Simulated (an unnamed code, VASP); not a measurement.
**NiGe in two plane-wave programs**

Aim: how closely do two programs agree when they are given the same cell, functional and k mesh? The structure shown is the end of the unnamed-code relaxation below.

Method: plane waves, with VASP 6.6.1 beside it; PBEsol, in the unnamed code.

## 1. The starting structure

It takes space group Pnma (No. 62, orthorhombic). Conventional cell: a = 5.138 Å, b = 3.372 Å, c = 5.464 Å, α = 90.00°, β = 90.00°, γ = 90.00°. Nearest to Ge lie 6 Ni at 2.27 to 2.40 Å. Nearest to Ni lie 6 Ge at 2.27 to 2.40 Å. Farther neighbours are not listed.

## 2. The unnamed code: relaxation, PBEsol

The unnamed code runs on its PAW soft_1 files.

This run makes the geometry at which the two programs are then compared.

input.yaml reads:

```yaml
crystal:
  lattice:
    - [5.3026665382, 0.0, 0.0]
    - [0.0, 3.4488285962, 0.0]
    - [0.0, 0.0, 5.7336074663]
  atoms:
    - { symbol: Ge, position: [0.3113835716, 0.75, 0.0889439553] }
    - { symbol: Ge, position: [0.1886164284, 0.25, 0.5889439553] }
    - { symbol: Ge, position: [0.8113835716, 0.75, 0.4110560447] }
    - { symbol: Ge, position: [0.6886164284, 0.25, 0.9110560447] }
    - { symbol: Ni, position: [0.0071331911, 0.25, 0.1891699908] }
    - { symbol: Ni, position: [0.4928668089, 0.75, 0.6891699908] }
    - { symbol: Ni, position: [0.5071331911, 0.25, 0.3108300092] }
    - { symbol: Ni, position: [0.9928668089, 0.75, 0.8108300092] }
kpoints:
  mp_grid: { grid: [8, 13, 8] }
scf:
  occupations: { method: fermi_dirac, width: 0.05 }
hamiltonian:
  xc: pbesol
  pseudopotentials: { kind: paw, paw: { folder: soft_1 }, xc_functional: pbe }
basis:
  ecutwfc: 600
output:
  forces: true
  stress: true
  write_density: true
  write_potential: true
  elf: true
  volumetric_format: npy
relax:
  f_tol: 0.005
  max_steps: 70
  cell: { stress_tol: 0.02, p_target: 20 }
```

Run with:

```bash
> dft run input.yaml --threads 4 --pin off --max-ram 10240MiB --backend cpu --events-out ev --progress --plain --runs-dir out
```

Numbers of over 12 decimals in the logs are rounded to 6 here.

Log:

```text
Engine: dft, aarch64-unknown-linux-gnu
Pseudopotentials: kind: paw
Pseudopotential: Ge, paw, valence charge 14, recommended cutoff 420 eV (normal), soft_1/Ge.paw
Pseudopotential: Ni, paw, valence charge 18, recommended cutoff 420 eV (normal), soft_1/Ni.paw
Functional definition: PBEsol
  exchange = pbesol_x
  correlation = pbesol_c
Crystal: 8 atoms, lattice volume = 104.856 Å³
Basis set: ecut = 600 eV, 3503 PW (Γ), exchange–correlation on 90×60×96 points (8 copies of the dense FFT grid, shifted against one another)
Bands: 77, of which v1, the nominal top of the filled ones, is band 64 counted from 1 (63 counted from 0)
Symmetry: 8 space group operations
Space group: Pnma (ITA 62), of the structure as read, at distance tolerance 4.7e-5 Å
k-points: 175 of 832
Non-local potential: Ge, projectors of the file, l = 0: 2, l = 1: 2, l = 2: 3, l = 3: 1
Non-local potential: Ni, projectors of the file, l = 0: 3, l = 1: 2, l = 2: 3, l = 3: 1
PAW form: soft (Blöchl's): semilocal exchange-correlation on the pseudo side does not see the compensation charge
PAW frozen core: Ge, regenerated for the run's functional, and the local potential with it (the file was generated under x = pbe(κ = 0.804, μ = 0.219515), c = pbe(β = 0.066725))
PAW frozen core: Ni, regenerated for the run's functional, and the local potential with it (the file was generated under x = pbe(κ = 0.804, μ = 0.219515), c = pbe(β = 0.066725))
PAW one-centre angular grid: Ge, 590 points (default); XC on 64 Gauss nodes
PAW one-centre angular grid: Ni, 590 points (default); XC on 64 Gauss nodes
Initial density: superposition of atomic densities (chi_scale 0.1, normalization cell, long waves kept (reshape's long-wave potential 0.00 eV rms))
Initial wavefunctions: pseudopotential atomic-orbital guess
Functional: x = pbesol(κ = 0.804, μ = 0.123457), c = pbesol(β = 0.046)
SCF iter   1: F=—  HF=-40240.764937 eV  |F-HF|=—  |Δ(HF+E_count)|=         —  Δρ=1.53e-1  dr2=2.34e1  ethr=3.10e-3  ⟨swp⟩=4.4  Hψ=51294  notcnv=0  defer=235
preconditioner: auto → Kerker (q_TF=auto, 2.821 Å⁻¹)  [metal: Δε(μ)=0.023 eV  Ē_g=16.532 eV  σ=0.050 eV  W_gap=0.12  n_scr=38 (ndim 8)  ℏωp=35.5 eV  f_vac=0.000  D(μ)=2.06/eV (n_scr^D=10)]
SCF iter   2: F=—  HF=-40238.051310 eV  |F-HF|=—  |Δ(HF+E_count)|=    2.71e0  Δρ=4.74e-2  dr2=4.03e0  ethr=3.10e-3  ⟨swp⟩=3.0  Hψ=21883  notcnv=0  defer=811
SCF iter   3: F=—  HF=-40237.138855 eV  |F-HF|=—  |Δ(HF+E_count)|=   9.12e-1  Δρ=2.37e-2  dr2=1.09e0  ethr=3.10e-3  ⟨swp⟩=2.1  Hψ=16858  notcnv=0  defer=789
SCF iter   4: F=—  HF=-40236.942677 eV  |F-HF|=—  |Δ(HF+E_count)|=   1.96e-1  Δρ=1.10e-2  dr2=7.43e-2  ethr=8.49e-4  ⟨swp⟩=2.4  Hψ=19005  notcnv=0  defer=785
SCF iter   5: F=—  HF=-40236.935896 eV  |F-HF|=—  |Δ(HF+E_count)|=   6.78e-3  Δρ=5.57e-3  dr2=2.97e-2  ethr=5.80e-5  ⟨swp⟩=2.8  Hψ=27013  notcnv=0  defer=781
SCF iter   6: F=—  HF=-40236.933478 eV  |F-HF|=—  |Δ(HF+E_count)|=   2.42e-3  Δρ=1.12e-3  dr2=1.70e-3  ethr=2.32e-5  ⟨swp⟩=2.0  Hψ=14081  notcnv=0  defer=781
SCF iter   7: F=—  HF=-40236.933261 eV  |F-HF|=—  |Δ(HF+E_count)|=   2.18e-4  Δρ=3.50e-4  dr2=1.38e-4  ethr=1.33e-6  ⟨swp⟩=2.0  Hψ=21349  notcnv=0  defer=781
SCF iter   8: F=—  HF=-40236.933077 eV  |F-HF|=—  |Δ(HF+E_count)|=   1.84e-4  Δρ=1.41e-4  dr2=2.49e-5  ethr=1.08e-7  ⟨swp⟩=2.0  Hψ=21148  notcnv=0  defer=781
SCF iter   9: F=—  HF=-40236.933120 eV  |F-HF|=—  |Δ(HF+E_count)|=   4.34e-5  Δρ=2.81e-5  dr2=5.75e-7  ethr=1.94e-8  ⟨swp⟩=2.2  Hψ=21507  notcnv=0  defer=781
SCF iter  10: F=-40236.933120 eV  HF=-40236.933120 eV  |F-HF|=1.30e-8  |Δ(HF+E_count)|=   1.85e-7  Δρ=6.28e-6  dr2=3.34e-8  ethr=7.81e-11  ⟨swp⟩=8.1  Hψ=91476  notcnv=0
SCF 1 converged in 10 iterations: F = -40236.933120 eV  dr2 = 3.34e-8
  Residual-converged pass: ⟨swp⟩=1.0  Hψ=14178  notcnv=0  max |occ|·‖R‖ = 7.0e-9 eV (tolerance 1.0e-8 eV)  dr2=3.34e-8  dr2_onsite=1.18e-8  max |Δocc| = 4.6e-11
  greatest PAW one-centre occupation: 1.001 electrons in one spin orbital (limit 2), on the Ni atom at site 7 (counted from 0), in its partial waves of l = 1
relax step   1: F+E_penalty+E_count = -40236.93311986 eV  Δ(F+E_penalty+E_count) = +0.000e0 eV  max|allowed force component| = 3.315e-3 eV/Å  Δτ_max = 0.0000 Å  P = +0.001 GPa  Ω = 104.856 Å³  (10 SCF iters, dr2 threshold 1.00e-7 eV, accepted)
[...]
relax step   6: F+E_penalty+E_count = -40236.35759867 eV  Δ(F+E_penalty+E_count) = -7.989e-5 eV  max|allowed force component| = 2.135e-3 eV/Å  Δτ_max = 0.0010 Å  P = +20.000 GPa  Ω = 94.674 Å³  energy of the carried Pulay correction = +1.463e-3 eV  (6 SCF iters, dr2 threshold 4.77e-9 eV, accepted)
[...]
relax step   7: F+E_penalty+E_count = -40236.35592154 eV  Δ(F+E_penalty+E_count) = +1.677e-3 eV  max|allowed force component| = 1.851e-3 eV/Å  Δτ_max = 0.0000 Å  P = +20.009 GPa  Ω = 94.674 Å³  stress off target by 1.10e-2 GPa  SCF on the basis re-selected at this cell (its energy is not comparable with the rows above)  (8 SCF iters)
basis re-selected at this cell: Δ(F+E_penalty+E_count) = +1.677e-3 eV, ΔP = +0.009 GPa vs the last step (what re-selecting the basis moved, of the pressure what is left beyond the Pulay correction that the steps carried, after the strain that the cell walked since its last selection, with what the two solves' SCF thresholds leave and, on support functions, any second-order correction that the steps lacked; it is no measure of the basis error at this ecutwfc). The dense FFT grid was sized anew with the basis: this SCF ran on 45×27×45 points, the steps before it on 45×30×48, so part of this shift can come from that change (see relax.cell in the input reference). [rest of the remark cut]
SCF converged after 8 iterations
Free energy (F): -40236.355922 eV
Harris-Foulkes:  -40236.355922 eV  (|F-HF|=7.28e-12)
Internal energy: -40236.340021 eV  (E = F + TS)
E sigma→0 (E₀):  -40236.347971 eV
Entropy (-TS):   -0.015901 eV (-1.988 meV/atom)
Fermi energy:    17.877514 eV
--- Per-component energies (eV) ---
  E_band       = -1306.065741
  E_kinetic    = 1766.211803
  E_local      = -18510.695515  (includes V_loc(G=0)·N_el)
  E_nonlocal   = 421.074188
  E_hartree    = 9725.406080
  E_xc         = -747.988731
  E_vxc        = -861.988013  (∫ρ·V_xc dr)
  E_paw        = -14387.260577  (= ΣΔE_a)
  E_vpaw       = -3571.481467  (= ΣTr[D̂ρ^β])
  E_aug_tail   = 0.001034  (compensation charges beyond the density's cutoff)
  E_ewald      = -18507.549211
  E_core_change = 4.460908  (= ΣΔE_core)
  E_smearing   = -0.015901  (= −TS)
  E_closure    = -0.000000  (closes the sum)
  Σ components = -40236.355922   (vs F -40236.355922, Δ=0.00e0)
--- Forces (eV/Å), atoms counted from 1 ---
  atom   1  Ge     0.00024453     0.00000000    -0.00011100
  atom   2  Ge    -0.00024453    -0.00000000    -0.00011100
  atom   3  Ge     0.00024453     0.00000000     0.00011100
  atom   4  Ge    -0.00024453     0.00000000     0.00011100
  atom   5  Ni    -0.00185083     0.00000000    -0.00095311
  atom   6  Ni     0.00185083     0.00000000    -0.00095311
  atom   7  Ni    -0.00185083     0.00000000     0.00095311
  atom   8  Ni     0.00185083     0.00000000     0.00095311
  max |Σ_I F_I| component: 1.21e-17 eV/Å
--- Stress (GPa, compression-positive) ---
       20.009893       0.000000       0.000000
        0.000000      20.010970       0.000000
        0.000000       0.000000      20.006868
  P = ⅓ Tr σ = 20.0092 GPa (200.092 kbar)
--- Band table (eV; the first three rows and the last of 175) ---
  k-point 0: bands = [... 60 lower, 16.2485, 16.3765, 16.7287, 16.9544, 18.6938, 18.8889, 22.0008, 22.0601, ... 9 higher]
  k-point 1: bands = [... 60 lower, 16.3739, 16.6903, 16.7522, 16.9058, 18.8755, 19.0919, 21.3086, 22.3841, ... 9 higher]
  k-point 2: bands = [... 60 lower, 16.4868, 16.5543, 16.9518, 17.3701, 19.1554, 19.6069, 20.4977, 21.7900, ... 9 higher]
  k-point 174: bands = [... 60 lower, 16.0516, 16.0516, 16.0654, 16.0654, 20.5525, 20.5525, 20.9787, 20.9787, ... 9 higher]
--- Relaxed structure (6 steps of the walk, 6 accepted, 1 SCFs on fresh bases) ---
  F+E_penalty+E_count = -40236.35592154 eV   max|allowed force component| = 1.851e-3 eV/Å   (the final SCF, on the basis selected at the relaxed cell)
  cell:  # Å, volume = 94.6744 Å³
    - [5.138461, 0.0, 0.0]
    - [0.0, 3.372167, 0.0]
    - [0.0, 0.0, 5.463743]
  atoms:
    - { symbol: Ge, position: [0.317988, 0.75, 0.092984] }
    - { symbol: Ge, position: [0.182012, 0.25, 0.592984] }
    - { symbol: Ge, position: [0.817988, 0.75, 0.407016] }
    - { symbol: Ge, position: [0.682012, 0.25, 0.907016] }
    - { symbol: Ni, position: [0.011854, 0.25, 0.183340] }
    - { symbol: Ni, position: [0.488146, 0.75, 0.683340] }
    - { symbol: Ni, position: [0.511854, 0.25, 0.316660] }
    - { symbol: Ni, position: [0.988146, 0.75, 0.816660] }
```

Run time: 4.9 min. Hardware: 4 threads of Arm Neoverse V1, shared host; peak memory 1.8 GiB.

## 3. VASP: single point, PBEsol

The same cell, functional, mesh and smearing now go to VASP, with its own data sets.

Lines of VASP's logs that name or quote its potential files are left out.

INCAR reads:

```
SYSTEM = NiGe
PREC = Accurate
ENCUT = 600
EDIFF = 1E-06
NELM = 120
ISMEAR = -1
SIGMA = 0.05
LREAL = .FALSE.
ALGO = Normal
GGA = PS
NBANDS = 59
LASPH = .TRUE.
LORBIT = 11
LWAVE = .FALSE.
LCHARG = .FALSE.
ISIF = 2
GGA_COMPAT = .FALSE.
KPAR = 2
```

POSCAR reads:

```
NiGe
1.0
    5.1384612405      0.0000000000      0.0000000000
    0.0000000000      3.3721665149      0.0000000000
    0.0000000000      0.0000000000      5.4637428497
Ge Ni
4 4
Direct
    0.3179875662      0.7500000000      0.0929838050
    0.1820124338      0.2500000000      0.5929838050
    0.8179875662      0.7500000000      0.4070161950
    0.6820124338      0.2500000000      0.9070161950
    0.0118539425      0.2500000000      0.1833400449
    0.4881460575      0.7500000000      0.6833400449
    0.5118539425      0.2500000000      0.3166599551
    0.9881460575      0.7500000000      0.8166599551
```

KPOINTS reads:

```
Automatic mesh
0
Gamma
8 13 8
0 0 0
```

PAW data sets: Ge_d and Ni (PBE family, release 64).

Run with:

```bash
> mpirun -np 2 vasp_std
```

Log:

```text
[banner, memory and clock lines left out]
running    2 mpi-ranks, on    1 nodes
 distrk:  each k-point on    1 cores,    2 groups
 distr:  one band on    1 cores,    1 groups

 POSCAR found type information on POSCAR GeNi
 POSCAR found :  2 types and       8 ions
|                                                                             |
|               ----> ADVICE to this user running VASP <----                  |
|                                                                             |
|     You enforced a specific xc type in the INCAR file but a different       |
|     [... a line on the potential file left out ...]
|     I HOPE YOU KNOW WHAT YOU ARE DOING!                                     |
|                                                                             |

 LDA part: xc-table for (Slater+PW92), standard interpolation
 POSCAR, INCAR and KPOINTS ok, starting setup
 FFT: planning ... GRIDC
 FFT: planning ... GRID_SOFT
 FFT: planning ... GRID
 WAVECAR not read
 entering main loop
       N       E                     dE             d eps       ncg     rms          rms(c)
DAV:   1     0.108622653579E+04    0.10862E+04   -0.43036E+04 24452   0.483E+03
DAV:   2     0.187414527439E+03   -0.89881E+03   -0.85268E+03 20650   0.106E+03
DAV:   3    -0.341842163762E+02   -0.22160E+03   -0.21124E+03 20662   0.297E+02
DAV:   4    -0.521151512283E+02   -0.17931E+02   -0.17605E+02 22691   0.968E+01
DAV:   5    -0.525743444362E+02   -0.45919E+00   -0.45792E+00 22711   0.176E+01    0.259E+01
DAV:   6    -0.573909522558E+02   -0.48166E+01   -0.78650E+01 25291   0.971E+01    0.292E+01
DAV:   7    -0.467056295626E+02    0.10685E+02   -0.29033E+01 22284   0.674E+01    0.363E+00
DAV:   8    -0.468043793041E+02   -0.98750E-01   -0.31366E+00 23643   0.115E+01    0.364E+00
DAV:   9    -0.467029068472E+02    0.10147E+00   -0.68449E-01 23012   0.846E+00    0.655E-01
DAV:  10    -0.467019585676E+02    0.94828E-03   -0.49394E-02 21971   0.239E+00    0.317E-01
DAV:  11    -0.467016240388E+02    0.33453E-03   -0.51388E-03 29646   0.494E-01    0.116E-01
DAV:  12    -0.467016367306E+02   -0.12692E-04   -0.28353E-04 28110   0.153E-01    0.302E-02
DAV:  13    -0.467016340806E+02    0.26500E-05   -0.25845E-05 26818   0.579E-02    0.613E-03
DAV:  14    -0.467016333406E+02    0.73996E-06   -0.59848E-06 19603   0.163E-02
   1 F= -.46701633E+02 E0= -.46693713E+02  d E =-.158414E-01
```

Parts of OUTCAR (step 3):

```text
ion  position               nearest neighbor table
   1  0.318  0.750  0.093-   8 2.27   7 2.31   7 2.31   5 2.36   5 2.36   6 2.40   4 2.72   4 2.72

  LATTYP: Found a simple orthorhombic cell.
 ALAT       =     3.3721665149
 B/A-ratio  =     1.5237863308
 C/A-ratio  =     1.6202470505

 Subroutine GETGRP returns: Found  8 space group operations
 (whereof  2 operations were pure point group operations)

The static configuration has the point symmetry S_2 .
 The point group associated with its full space group is D_2h.

 Found    175 irreducible k-points:

   k-points           NKPTS =    175   k-points in BZ     NKDIM =    175   number of bands    NBANDS=     59

   dimension x,y,z NGX =    42 NGY =   28 NGZ =   48
   dimension x,y,z NGXF=    84 NGYF=   56 NGZF=   96

   ENCUT  =  600.0 eV  44.10 Ry    6.64 a.u.  10.26  6.74 10.91*2*pi/ulx,y,z

   NELECT =      96.0000    total number of electrons

 k-points in reciprocal lattice and weights: Automatic mesh
   0.00000000  0.00000000  0.00000000       0.001
   0.12500000  0.00000000  0.00000000       0.002
   0.25000000  0.00000000  0.00000000       0.002
   0.37500000  0.00000000  0.00000000       0.002
   0.50000000  0.00000000  0.00000000       0.001
   0.00000000  0.07692308  0.00000000       0.002
   0.12500000  0.07692308  0.00000000       0.005
   0.25000000  0.07692308  0.00000000       0.005
   0.37500000  0.07692308  0.00000000       0.005
[...]
0.37500000  0.46153846  0.50000000       0.005
   0.50000000  0.46153846  0.50000000       0.002

 average (electrostatic) potential at core
       1 -68.5346       2 -68.5346       3 -68.5346       4 -68.5346       5 -81.2296
       6 -81.2296       7 -81.2296       8 -81.2296

 E-fermi :  10.5644

 k-point     1 :       0.0000    0.0000    0.0000
  band No.  band energies     occupation
    ...
     44       8.5631      2.00000
     45       8.9473      2.00000
     46       9.0858      2.00000
     47       9.4096      2.00000
     48       9.6394      2.00000
     49      11.3844      0.00000
     50      11.5656      0.00000
     51      14.6934      0.00000
     52      14.7698      0.00000
     53      15.0422      0.00000
    ...

 k-point     2 :       0.1250    0.0000    0.0000
  band No.  band energies     occupation
    ...
     44       8.5853      2.00000
     45       8.8827      2.00000
     46       9.3622      2.00000
     47       9.4079      2.00000
     48       9.6071      2.00000
     49      11.8012      0.00000
     50      11.8487      0.00000
     51      14.4787      0.00000
     52      14.8458      0.00000
     53      14.9470      0.00000
    ...

 k-point     3 :       0.2500    0.0000    0.0000
  band No.  band energies     occupation
    ...
     44       8.6305      2.00000
     45       8.7611      2.00000
     46       9.1337      2.00000
     47       9.8539      2.00000
     48      10.0735      1.99989
     49      12.3722      0.00000
     50      12.9382      0.00000
     51      13.7768      0.00000
     52      14.4069      0.00000
     53      14.9681      0.00000
    ...

  Total       11.9254318     11.8883538     11.8979679     -0.0000000      0.0000000      0.0000000
  in kB      201.8144911    201.1870187    201.3497182     -0.0000000      0.0000000      0.0000000
  external PRESSURE =     201.4504093 kB  Pullay stress =       0.0000000 kB

  energy-cutoff  :      600.00
  volume of cell :       94.67
      direct lattice vectors                 reciprocal lattice vectors
     5.138461240  0.000000000  0.000000000     0.194610790  0.000000000  0.000000000
     0.000000000  3.372166515  0.000000000     0.000000000  0.296545261  0.000000000
     0.000000000  0.000000000  5.463742850     0.000000000  0.000000000  0.183024719

 POSITION                                       TOTAL-FORCE (eV/Angst)
 -----------------------------------------------------------------------------------
      1.63397      2.52912      0.50804        -0.005578     -0.000000      0.004625
      0.93526      0.84304      3.23991         0.005578      0.000000      0.004625
      4.20320      2.52912      2.22383        -0.005578     -0.000000     -0.004625
      3.50449      0.84304      4.95570         0.005578     -0.000000     -0.004625
      0.06091      0.84304      1.00172         0.005524      0.000000     -0.004677
      2.50832      2.52912      3.73359        -0.005524     -0.000000     -0.004677
      2.63014      0.84304      1.73015         0.005524     -0.000000      0.004677
      5.07755      2.52912      4.46202        -0.005524      0.000000      0.004677
 -----------------------------------------------------------------------------------
    total drift:                                0.000000      0.000000     -0.000000

  FREE ENERGIE OF THE ION-ELECTRON SYSTEM (eV)
  ---------------------------------------------------
  free  energy   TOTEN  =       -46.7016333406 eV

  energy  without entropy=      -46.6857919035  energy(sigma->0) =      -46.69371262

 total charge
# of ion       s       p       d       tot
------------------------------------------
    1        1.136   1.309  10.134  12.579
    2        1.136   1.309  10.134  12.579
    3        1.136   1.309  10.134  12.579
    4        1.136   1.309  10.134  12.579
    5        0.508   0.664   8.521   9.693
    6        0.508   0.664   8.521   9.693
    7        0.508   0.664   8.521   9.693
    8        0.508   0.664   8.521   9.693
--------------------------------------------------
tot          6.576   7.893  74.620  89.089

[... 3 further parts left out ...]
```

This run has no spin polarisation, so a moment on Ni, if there is one, isn't seen.

## 4. Side by side

Known differences besides the potentials themselves: the data sets hold 128 valence electrons in the unnamed code (on its PAW soft_1 files) and 96 in VASP; the unnamed code makes its cores anew for this functional, VASP keeps those of its PBE data sets; the unnamed code's pressure holds a Pulay correction, VASP's none. Total energies have different zeros and are not compared.

The two programs side by side:

```csv
quantity,unnamed code,VASP,difference
pressure (GPa),20.01,20.15,-0.14
```

The largest component of a force difference here is 7 meV/Å.

## 5. Outcome

```yaml
difference_in_pressure_single_point_pbesol: -0.14 GPa
```

In words: The difference in pressure is -0.14 GPa (single point, PBEsol), within the 1 GPa picked in this series as the mark of a large difference. The data sets hold unlike numbers of valence electrons (128 in the unnamed code and 96 in VASP), so part of the differences may come from the potentials. Such differences can come from data sets, numerical settings and the points named under the comparisons, not from the functional's error against experiment.

[Lines on the potential files, build, host, timing and source positions are cut from VASP's logs without a mark.]

[Logs are printed without paths, hosts, clocks, repeated set-up lines and the standing remarks that a program may print on its own settings, such as how far it seeks lower states.]

[Hosts, paths, dates, database ids (printed as entryN), source tags and the programs' standing remarks are cut or masked in the printed files.]

[VASP runs that did not converge can be left out without a line of their own.]
